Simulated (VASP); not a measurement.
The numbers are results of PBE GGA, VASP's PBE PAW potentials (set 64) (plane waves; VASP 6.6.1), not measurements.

VASP input:

**KPOINTS**
```
Automatic mesh
0
Gamma
5 5 3
0 0 0
```

POSCAR:
```
PbI2
1
    2.3256000000    -4.0280580000     0.0000000000
    2.3256000000     4.0280580000     0.0000000000
    0.0000000000     0.0000000000     7.1196000000
Pb I
1 2
Direct
  0.0000000000   0.0000000000   0.0000000000
  0.3333330000   0.6666670000   0.2680000000
  0.6666670000   0.3333330000   0.7320000000
```

### INCAR
```
! general
SYSTEM   =  PbI2
PREC     =  Accurate
ENCUT    =  400
LREAL    =  F
LASPH    =  T   ! aspherical one-centre terms

! electronic loop
EDIFF    =  1E-6   ! SCF stop (eV)
NELM     =  100
ALGO     =  Normal   ! blocked Davidson
LMAXMIX  =  4   ! l cut-off of mixed one-centre charges

! smearing
ISMEAR   =  0   ! Gaussian
SIGMA    =  0.05   ! width (eV)

! functional
GGA      =  PE   ! PBE

! ions
ISIF     =  2   ! forces and stress, cell fixed

! output
LWAVE    =  F
LCHARG   =  F
```

POTCAR, in this order: Pb_d I (PBE.64 set). Program: vasp_std.

Output

### OSZICAR
```
       N       E                     dE             d eps       ncg     rms          rms(c)
DAV:   1     0.206737662280E+03    0.20674E+03   -0.10399E+04   440   0.111E+03
DAV:   2     0.932286660349E+01   -0.19741E+03   -0.19308E+03   538   0.297E+02
DAV:   3    -0.829024438979E+01   -0.17613E+02   -0.17532E+02   548   0.978E+01
DAV:   4    -0.881962690628E+01   -0.52938E+00   -0.52915E+00   602   0.222E+01
DAV:   5    -0.882676320679E+01   -0.71363E-02   -0.71360E-02   516   0.211E+00    0.324E+00
DAV:   6    -0.859327628844E+01    0.23349E+00   -0.60967E-01   524   0.528E+00    0.221E+00
DAV:   7    -0.858646745969E+01    0.68088E-02   -0.20598E-01   496   0.228E+00    0.112E+00
DAV:   8    -0.858998093553E+01   -0.35135E-02   -0.26689E-02   440   0.154E+00    0.225E-01
DAV:   9    -0.858984098935E+01    0.13995E-03   -0.50433E-03   472   0.555E-01    0.102E-01
DAV:  10    -0.858998664663E+01   -0.14566E-03   -0.57747E-04   468   0.192E-01    0.324E-02
DAV:  11    -0.859001237101E+01   -0.25724E-04   -0.68215E-05   462   0.505E-02    0.149E-02
DAV:  12    -0.859001322314E+01   -0.85213E-06   -0.11255E-05   532   0.202E-02    0.468E-03
DAV:  13    -0.859001336184E+01   -0.13871E-06   -0.10548E-06   338   0.579E-03
   1 F= -.85900134E+01 E0= -.85900134E+01  d E =-.100643E-12
```

### OUTCAR
```
------------------------ aborting loop because EDIFF is reached ----------------------------------------
  FORCE on cell =-STRESS in cart. coord.  units (eV):
  Direction    XX          YY          ZZ          XY          YZ          ZX
  --------------------------------------------------------------------------------------
  Total       -0.0846216     -0.0846216     -0.1031605      0.0000000      0.0000000     -0.0000000
  in kB       -1.0164252     -1.0164255     -1.2391038      0.0000000      0.0000000     -0.0000000
  external PRESSURE =      -1.0906515 kB  Pullay stress =       0.0000000 kB
  volume of cell :      133.39
      direct lattice vectors                 reciprocal lattice vectors
     2.325600000 -4.028058000  0.000000000     0.214998280 -0.124129295  0.000000000
     2.325600000  4.028058000  0.000000000     0.214998280  0.124129295  0.000000000
     0.000000000  0.000000000  7.119600000     0.000000000  0.000000000  0.140457329
  FREE ENERGIE OF THE ION-ELECTRON SYSTEM (eV)
  ---------------------------------------------------
  free  energy   TOTEN  =        -8.5900133618 eV

  energy  without entropy=       -8.5900133618  energy(sigma->0) =       -8.59001336
```
(Selected blocks of OUTCAR.)

### OUTCAR
```
 val. band max:        1.9441810653   @ k =   0.0000   0.0000   0.3333

 cond. band min:       4.3701803663   @ k =   0.0000   0.0000   0.3333


 Fermi energy:         2.1831137282

 k-point     1 :       0.0000    0.0000    0.0000
  band No.  band energies     occupation
      1     -14.0851      2.00000
      2     -14.0851      2.00000
      3     -14.0776      2.00000
      4     -14.0717      2.00000
      5     -14.0717      2.00000
      6      -9.8131      2.00000
      7      -9.1899      2.00000
      8      -4.8096      2.00000
      9       0.9720      2.00000
     10       1.2077      2.00000
     11       1.2077      2.00000
     12       1.2695      2.00000
     13       1.2695      2.00000
     14       1.4452      2.00000
     15       4.5764      0.00000
     16       5.3707      0.00000
     17       5.3707      0.00000
     18       8.3643      0.00000

 k-point     2 :       0.2000   -0.0000    0.0000
  band No.  band energies     occupation
      1     -14.0938      2.00000
      2     -14.0815      2.00000
      3     -14.0756      2.00000
      4     -14.0728      2.00000
      5     -14.0704      2.00000
      6      -9.6648      2.00000
      7      -9.1335      2.00000
      8      -4.9064      2.00000
      9      -0.0493      2.00000
     10       0.5124      2.00000
     11       0.7128      2.00000
     12       1.4582      2.00000
     13       1.5127      2.00000
     14       1.8543      2.00000
     15       4.8693      0.00000
     16       5.3998      0.00000
     17       5.5414      0.00000
     18       8.3098      0.00000

 k-point     3 :       0.4000   -0.0000    0.0000
  band No.  band energies     occupation
      1     -14.1094      2.00000
      2     -14.0796      2.00000
      3     -14.0782      2.00000
      4     -14.0670      2.00000
      5     -14.0643      2.00000
      6      -9.3516      2.00000
      7      -9.0839      2.00000
      8      -5.1497      2.00000
      9      -0.5031      2.00000
...
```

Unless said otherwise, spin-orbit coupling is left out, though it shifts the bands of the heavy elements here.

The compound is PbI2 in the 1T layered structure. The cell was not relaxed at this level.
